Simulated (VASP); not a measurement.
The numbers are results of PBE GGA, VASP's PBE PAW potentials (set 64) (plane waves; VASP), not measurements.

VASP input:

**KPOINTS**
```
Automatic
0
gamma
4 4 4
0 0 0
```

**INCAR**
```
# general
SYSTEM  = Al5Ga3N8
PREC    = Accurate
ENCUT   = 500   # plane-wave cut-off (eV)
LREAL   = Auto   # projection in real space or not
LASPH   = T

# electronic loop
EDIFF   = 1E-6   # SCF stop (eV)
NELM    = 100
ALGO    = Normal   # blocked Davidson
LMAXMIX = 4

# smearing
ISMEAR  = 0   # Gaussian
SIGMA   = 0.05   # width (eV)

# functional
GGA     = PE   # PBE

# output
LWAVE   = T
LCHARG  = F
```

### POSCAR
```
Al5Ga3N8
1.0
  3.1612321032  -5.4746570842  -0.0020086887
  3.1605757504   5.4742781387   0.0000000001
 -0.0016167370   0.0009334236   5.1080582375
Ga Al N
3 5 8
Cartesian
  1.5909932431  -0.9080675825   2.5635366172
  3.1621940407   1.8133212558   2.5635366152
  3.1523422297   3.6542760344   0.0082734498
  1.5691240097   0.9188324496   0.0054939307
  3.1575067334  -3.6477541607   2.5590989635
  3.1702788347  -1.8329892928   0.0039941445
  4.7282270940  -0.9050912834   2.5605094933
  4.7528456414   0.9080970021   0.0039941445
  1.6195985208  -0.8908767299   4.5372141496
  1.5384933136   0.9365170925   1.9103440485
  3.1616089662   1.7799529308   4.5372141476
  3.1225353503   3.6714850453   1.9753491814
  3.1574378766  -3.6477144054   4.4834258108
  3.1999894451  -1.8499574440   1.9214056068
  4.6974777171  -0.8873381213   4.4715935047
  4.7823957960   0.8908509332   1.9214056069
```

POTCAR, in this order: Ga_d Al N (PBE.64 set). Program: vasp_std.

Output of the run:

**OSZICAR**
```
       N       E                     dE             d eps       ncg     rms          rms(c)
DAV:   1     0.106291418616E+04    0.10629E+04   -0.40259E+04  3064   0.227E+03
DAV:   2     0.103742599775E+03   -0.95917E+03   -0.91400E+03  3032   0.680E+02
DAV:   3    -0.111632066879E+03   -0.21537E+03   -0.20923E+03  3224   0.214E+02
DAV:   4    -0.128466432296E+03   -0.16834E+02   -0.16751E+02  3832   0.672E+01
DAV:   5    -0.128853719620E+03   -0.38729E+00   -0.38629E+00  3512   0.104E+01    0.233E+01
DAV:   6    -0.110446652956E+03    0.18407E+02   -0.78633E+01  4496   0.646E+01    0.743E+00
DAV:   7    -0.110914998790E+03   -0.46835E+00   -0.71615E+00  3232   0.132E+01    0.552E+00
DAV:   8    -0.110905434030E+03    0.95648E-02   -0.10402E+00  4056   0.113E+01    0.124E+00
DAV:   9    -0.110856968132E+03    0.48466E-01   -0.28269E-01  4624   0.697E+00    0.621E-01
DAV:  10    -0.110857619603E+03   -0.65147E-03   -0.32855E-02  3384   0.113E+00    0.250E-01
DAV:  11    -0.110858353268E+03   -0.73367E-03   -0.42518E-03  4320   0.864E-01    0.847E-02
DAV:  12    -0.110858493763E+03   -0.14050E-03   -0.10466E-03  4072   0.481E-01    0.368E-02
DAV:  13    -0.110858542716E+03   -0.48953E-04   -0.21809E-04  3248   0.190E-01    0.172E-02
DAV:  14    -0.110858555027E+03   -0.12310E-04   -0.79005E-05  3928   0.126E-01    0.132E-02
DAV:  15    -0.110858553784E+03    0.12425E-05   -0.21213E-05  3904   0.521E-02    0.515E-03
DAV:  16    -0.110858554309E+03   -0.52417E-06   -0.93943E-06  3648   0.196E-02
   1 F= -.11085855E+03 E0= -.11085855E+03  d E =-.448714E-12
```

File OUTCAR:
```
------------------------ aborting loop because EDIFF is reached ----------------------------------------
  FORCE on cell =-STRESS in cart. coord.  units (eV):
  Direction    XX          YY          ZZ          XY          YZ          ZX
  --------------------------------------------------------------------------------------
  Total       -0.1046836     -0.1164100      0.0616405     -0.0101553      0.0003284     -0.0005691
  in kB       -0.9487467     -1.0550229      0.5586472     -0.0920378      0.0029764     -0.0051576
  external PRESSURE =      -0.4817075 kB  Pullay stress =       0.0000000 kB
  volume of cell :      176.78
      direct lattice vectors                 reciprocal lattice vectors
     3.161232103 -5.474657084 -0.002008689     0.158177147 -0.091323612  0.000066752
     3.160575750  5.474278139  0.000000000     0.158188085  0.091342559  0.000033376
    -0.001616737  0.000933424  5.108058237     0.000062201 -0.000035912  0.195769133
 POSITION                                       TOTAL-FORCE (eV/Angst)
 -----------------------------------------------------------------------------------
      1.59099     -0.90807      2.56354         0.003519      0.001876      0.000540
      3.16219      1.81332      2.56354         0.000135     -0.003985      0.000540
      3.15234      3.65428      0.00827        -0.005021      0.002899      0.006926
      1.56912      0.91883      0.00549         0.003643     -0.002103     -0.003800
      3.15751     -3.64775      2.55910         0.002252     -0.001300     -0.015549
      3.17028     -1.83299      0.00399         0.002058      0.003687     -0.010986
      4.72823     -0.90509      2.56051        -0.001502      0.000867     -0.008511
      4.75285      0.90810      0.00399        -0.002164     -0.003626     -0.010986
      1.61960     -0.89088      4.53721        -0.005650      0.000983      0.006513
      1.53849      0.93652      1.91034        -0.000273      0.000157      0.011211
      3.16161      1.77995      4.53721        -0.003676      0.004401      0.006513
      3.12254      3.67149      1.97535         0.006208     -0.003584      0.011898
      3.15744     -3.64771      4.48343         0.000395     -0.000228     -0.001537
      3.19999     -1.84996      1.92141        -0.001222     -0.001959      0.001837
      4.69748     -0.88734      4.47159         0.000210     -0.000121      0.003554
      4.78240      0.89085      1.92141         0.001086      0.002038      0.001837
 -----------------------------------------------------------------------------------
    total drift:                                0.015682      0.019701      0.001933
  FREE ENERGIE OF THE ION-ELECTRON SYSTEM (eV)
  ---------------------------------------------------
  free  energy   TOTEN  =      -110.8585543086 eV

  energy  without entropy=     -110.8585543086  energy(sigma->0) =     -110.85855431
```
(Selected blocks of OUTCAR.)
